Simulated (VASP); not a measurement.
Output of a VASP run:

OSZICAR:
```
       N       E                     dE             d eps       ncg     rms          rms(c)
DAV:   1     0.191027526790E+03    0.19103E+03   -0.10910E+04   392   0.957E+03
DAV:   2     0.157343264644E+02   -0.17529E+03   -0.17255E+03   574   0.933E+02
DAV:   3    -0.641793738253E+01   -0.22152E+02   -0.21884E+02   554   0.223E+02
DAV:   4    -0.748728076961E+01   -0.10693E+01   -0.10630E+01   506   0.475E+01
DAV:   5    -0.751149868707E+01   -0.24218E-01   -0.24171E-01   510   0.856E+00    0.390E+00
DAV:   6    -0.746671033081E+01    0.44788E-01   -0.39376E-02   518   0.103E+01    0.232E+00
DAV:   7    -0.744484750211E+01    0.21863E-01   -0.49165E-02   486   0.951E+00    0.152E-01
DAV:   8    -0.744663151511E+01   -0.17840E-02   -0.34265E-03   478   0.271E+00    0.599E-02
DAV:   9    -0.744728731042E+01   -0.65580E-03   -0.53968E-04   472   0.369E-01    0.300E-02
DAV:  10    -0.744737479900E+01   -0.87489E-04   -0.14732E-04   448   0.225E-01    0.722E-03
DAV:  11    -0.744737839182E+01   -0.35928E-05   -0.74270E-06   392   0.541E-02    0.173E-03
DAV:  12    -0.744737897858E+01   -0.58677E-06   -0.92360E-07   484   0.268E-02    0.362E-04
DAV:  13    -0.744737898801E+01   -0.94255E-08   -0.17459E-08   320   0.186E-03
   1 F= -.74473790E+01 E0= -.74472027E+01  d E =-.352618E-03
```

File OUTCAR:
```
------------------------ aborting loop because EDIFF is reached ----------------------------------------
  FORCE on cell =-STRESS in cart. coord.  units (eV):
  Direction    XX          YY          ZZ          XY          YZ          ZX
  --------------------------------------------------------------------------------------
  Total        1.6659745      1.6659745      1.6659745     -0.0000000      0.0000000      0.0000000
  in kB       39.0755946     39.0755946     39.0755946     -0.0000000      0.0000000      0.0000000
  external PRESSURE =      39.0755946 kB  Pullay stress =       0.0000000 kB
  volume of cell :       68.31
      direct lattice vectors                 reciprocal lattice vectors
     0.000000000  3.244500000  3.244500000    -0.154106950  0.154106950  0.154106950
     3.244500000  0.000000000  3.244500000     0.154106950 -0.154106950  0.154106950
     3.244500000  3.244500000  0.000000000     0.154106950  0.154106950 -0.154106950
 POSITION                                       TOTAL-FORCE (eV/Angst)
 -----------------------------------------------------------------------------------
      0.00000      0.00000      0.00000        -0.000000     -0.000000      0.000000
      1.62225      1.62225      1.62225         0.000000      0.000000      0.000000
 -----------------------------------------------------------------------------------
    total drift:                                0.000000      0.000000      0.000000
  FREE ENERGIE OF THE ION-ELECTRON SYSTEM (eV)
  ---------------------------------------------------
  free  energy   TOTEN  =        -7.4473789880 eV

  energy  without entropy=       -7.4470263695  energy(sigma->0) =       -7.44720268
```
(Selected blocks of OUTCAR.)

### POSCAR
```
Sn
1
    0.0000000000     3.2445000000     3.2445000000
    3.2445000000     0.0000000000     3.2445000000
    3.2445000000     3.2445000000     0.0000000000
Sn
2
Direct
  0.0000000000   0.0000000000   0.0000000000
  0.2500000000   0.2500000000   0.2500000000
```

### Question
Write an INCAR and KPOINTS that could have produced this output.

### Answer
Several could match; the one computed here: the input of the run itself, PBE GGA, plane waves, VASP's PBE PAW potentials (set 64).

### KPOINTS
```
kpoints
0
G
  4 4 4
0 0 0
```

**INCAR**
```
# general
SYSTEM=Sn
PREC  =Normal
ENCUT =500   # plane-wave cut-off (eV)
LREAL =.False.   # projection in real space or not
LASPH =.True.

# electronic loop
EDIFF =1E-8   # SCF stop (eV)
NELM  =100
ALGO  =Normal

# smearing
ISMEAR=0
SIGMA =0.01   # width (eV)

# functional
GGA   =PE   # PBE

# output
LWAVE =.True.
LCHARG=.False.
```

POTCAR, in this order: Sn_d_GW (PBE.64 set). Program: vasp_std.

The compound is Sn in the diamond structure, grey tin, stable below 13 °C. The cell was not relaxed at this level. The k-mesh is coarse (spacing up to 0.42 per Å, 2π included), so the numbers may not be converged in it.
